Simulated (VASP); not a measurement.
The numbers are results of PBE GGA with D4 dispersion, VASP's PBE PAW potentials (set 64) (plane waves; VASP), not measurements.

The input files of a VASP run:

**POSCAR**
```
EuS
1
    0.0000000000     2.9042738862     2.9042738862
    2.9042738862     0.0000000000     2.9042738862
    2.9042738862     2.9042738862     0.0000000000
Eu S
1 1
Direct
  0.0000000000   0.0000000000   0.0000000000
  0.5000000000   0.5000000000   0.5000000000
```

KPOINTS:
```
Automatic mesh
0
Gamma
9 9 9
0 0 0
```

### INCAR
```
ENCUT = 520
EDIFF = 1E-7
LMAXMIX = 6   ! l cut-off of mixed one-centre charges
LCHARG = T
LREAL = F
ALGO = Normal   ! blocked Davidson
NEDOS = 601   ! DOS grid
SYSTEM = EuS
LASPH = T
LWAVE = F
IVDW = 13
ISIF = 2
NELM = 100
ISMEAR = -5
LORBIT = 11   ! lm-projected
PREC = Accurate
GGA = PE
```

POTCAR, in this order: Eu_2 S (PBE.64 set). Program: vasp_std.

The resulting files:

**OSZICAR**
```
       N       E                     dE             d eps       ncg     rms          rms(c)
DAV:   1     0.711320276690E+02    0.71132E+02   -0.59270E+03   810   0.113E+03
DAV:   2    -0.492817958204E+01   -0.76060E+02   -0.72465E+02  1127   0.296E+02
DAV:   3    -0.108075985650E+02   -0.58794E+01   -0.57955E+01  1263   0.647E+01
DAV:   4    -0.108914972252E+02   -0.83899E-01   -0.83721E-01  1204   0.689E+00
DAV:   5    -0.108934778839E+02   -0.19807E-02   -0.19800E-02  1255   0.967E-01    0.148E+01
DAV:   6    -0.106081621068E+02    0.28532E+00   -0.85396E-01  1244   0.568E+00    0.103E+01
DAV:   7    -0.106247770324E+02   -0.16615E-01   -0.18513E-01  1326   0.292E+00    0.302E+00
DAV:   8    -0.106256996237E+02   -0.92259E-03   -0.27099E-02  1225   0.114E+00    0.115E-01
DAV:   9    -0.106260334043E+02   -0.33378E-03   -0.79317E-04  1008   0.247E-01    0.113E-01
DAV:  10    -0.106263409432E+02   -0.30754E-03   -0.46955E-04   987   0.162E-01    0.736E-02
DAV:  11    -0.106263315724E+02    0.93708E-05   -0.68507E-05  1273   0.604E-02    0.200E-02
DAV:  12    -0.106263324411E+02   -0.86866E-06   -0.29194E-06   968   0.143E-02    0.140E-02
DAV:  13    -0.106263324653E+02   -0.24254E-07   -0.59859E-07  1348   0.696E-03
   1 F= -.11249169E+02 E0= -.11249169E+02  d E =0.000000E+00
```

**OUTCAR**
```
------------------------ aborting loop because EDIFF is reached ----------------------------------------
  Edisp (eV):   -0.62284
  FORCE on cell =-STRESS in cart. coord.  units (eV):
  Direction    XX          YY          ZZ          XY          YZ          ZX
  --------------------------------------------------------------------------------------
  Total       0.00092     0.00092     0.00092     0.00000    -0.00000     0.00000
  in kB       0.03004     0.03004     0.03004     0.00000    -0.00000     0.00000
  external pressure =        0.03 kB  Pullay stress =        0.00 kB
  volume of cell :       48.99
      direct lattice vectors                 reciprocal lattice vectors
     0.000000000  2.904273886  2.904273886    -0.172160072  0.172160072  0.172160072
     2.904273886  0.000000000  2.904273886     0.172160072 -0.172160072  0.172160072
     2.904273886  2.904273886  0.000000000     0.172160072  0.172160072 -0.172160072
  FREE ENERGIE OF THE ION-ELECTRON SYSTEM (eV)
  ---------------------------------------------------
  free  energy   TOTEN  =       -11.2491692653 eV

  energy  without entropy=      -11.2491692653  energy(sigma->0) =      -11.24916927

 total charge

# of ion       s       p       d       tot
------------------------------------------
    1        0.279   6.673   0.729   7.681
    2        1.318   2.479   0.000   3.798
--------------------------------------------------
tot          1.597   9.153   0.729  11.479
```
(Selected blocks of OUTCAR.)

**OUTCAR**
```
 val. band max:        2.1586350092   @ k =   0.0000   0.0000   0.0000

 cond. band min:       4.1165679698   @ k =   0.4444   0.4444   0.0000


 Fermi energy:         2.1667808593

 k-point     1 :       0.0000    0.0000    0.0000
  band No.  band energies     occupation
      1     -13.7631      2.00000
      2     -13.7631      2.00000
      3     -13.7631      2.00000
      4      -9.0055      2.00000
      5       2.1586      2.00000
      6       2.1586      2.00000
      7       2.1586      2.00000
      8       6.2079      0.00000
      9       6.2080      0.00000
     10       6.2080      0.00000
     11       6.3061      0.00000

 k-point     2 :       0.1111    0.0000    0.0000
  band No.  band energies     occupation
      1     -13.8455      2.00000
      2     -13.7674      2.00000
      3     -13.7674      2.00000
      4      -8.8642      2.00000
      5       1.6385      2.00000
      6       1.9206      2.00000
      7       1.9206      2.00000
      8       6.2249      0.00000
      9       6.4402      0.00000
     10       6.4402      0.00000
     11       6.9385      0.00000

 k-point     3 :       0.2222    0.0000    0.0000
  band No.  band energies     occupation
      1     -14.0383      2.00000
      2     -13.7780      2.00000
      3     -13.7780      2.00000
      4      -8.5134      2.00000
      5       0.6514      2.00000
      6       1.4333      2.00000
      7       1.4333      2.00000
      8       6.3808      0.00000
      9       7.0800      0.00000
     10       7.0800      0.00000
     11       8.2497      0.00000

 k-point     4 :       0.3333    0.0000    0.0000
  band No.  band energies     occupation
      1     -14.2360      2.00000
      2     -13.7900      2.00000
      3     -13.7900      2.00000
      4      -8.1171      2.00000
      5      -0.2266      2.00000
      6       0.9965      2.00000
      7       0.9965      2.00000
      8       6.8656      0.00000
      9       8.0489      0.00000
...
```

The 4f electrons are frozen in the core of the lanthanide potential, so 4f levels, which can set the real gap, and their magnetism are missing.

The compound is EuS in the rock salt structure. It was relaxed first, which changed the volume by -8 %.
